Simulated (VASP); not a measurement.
Bulk C (diamond) strained as in a (110) film, with no surfaces or vacuum. The strain is along the in-plane [001] axis, the other in-plane axis is held fixed, and the normal axis and ions are relaxed with PBEsol. Gaps from mBJ in VASP (PAW), over mesh and path in the film cell's folded zone.

```csv
strain (%),gap (eV)
-1,4.697
+1,4.804
```

**Question.** Take the line through the two rows and predict the gap at -2 %.

**Answer.** The slope is 0.054 eV per cent, which gives 4.751 + (0.054)(-2) = 4.64 eV. The run gave 4.42 eV, -0.22 eV from the line, and at +2 % the gap is 4.65 eV, also below its value at +1 %. The gap thus has a maximum inside this range, and a line through -1 and +1 % doesn't give its slope under compression. A change of the valley or band at the edge may be the cause.

Runs of the series that failed, ran out of time, didn't relax or are held back are left out.

The compound is C in the diamond structure.
